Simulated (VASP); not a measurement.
OSZICAR of a VASP run on AlB2 (space group P6/mmm):

File OSZICAR:
```
       N       E                     dE             d eps       ncg     rms          rms(c)
DAV:   1    -0.250488261310E+01   -0.25049E+01   -0.33554E+03  2288   0.688E+02
DAV:   2    -0.196599852802E+02   -0.17155E+02   -0.16200E+02  2904   0.101E+02
DAV:   3    -0.198278675267E+02   -0.16788E+00   -0.16283E+00  2712   0.118E+01
DAV:   4    -0.198284017017E+02   -0.53417E-03   -0.53349E-03  3240   0.491E-01
DAV:   5    -0.198284019081E+02   -0.20634E-06   -0.20549E-06  2720   0.716E-03    0.543E+00
DAV:   6    -0.185662253509E+02    0.12622E+01   -0.27400E+00  2272   0.959E+00    0.254E+00
DAV:   7    -0.183806864053E+02    0.18554E+00   -0.90782E-01  2656   0.555E+00    0.861E-01
DAV:   8    -0.183771920466E+02    0.34944E-02   -0.16963E-02  2216   0.130E+00    0.180E-01
DAV:   9    -0.183767832604E+02    0.40879E-03   -0.29085E-03  2568   0.317E-01    0.543E-02
DAV:  10    -0.183767667052E+02    0.16555E-04   -0.10469E-04  2520   0.799E-02    0.221E-02
DAV:  11    -0.183767666935E+02    0.11719E-07   -0.31264E-06  2864   0.155E-02
   1 F= -.18376767E+02 E0= -.18374239E+02  d E =-.505586E-02
```

Question: Which electronic solver shows in the log?

Answer: It is blocked Davidson (ALGO = Normal, or the opening steps of other solvers). The INCAR had ALGO = Normal.

Question: Can the final energy be trusted as converged?

Answer: The run converged. It stopped with EDIFF = 1E-6, NELM = 100 (PBEsol GGA, plane waves, VASP's PBE PAW potentials (set 64)).

The structure is a typed AlB2 crystal (P6/mmm). The cell was not relaxed at this level. The electron count is odd and the run is not spin-polarised, which forces a metal.
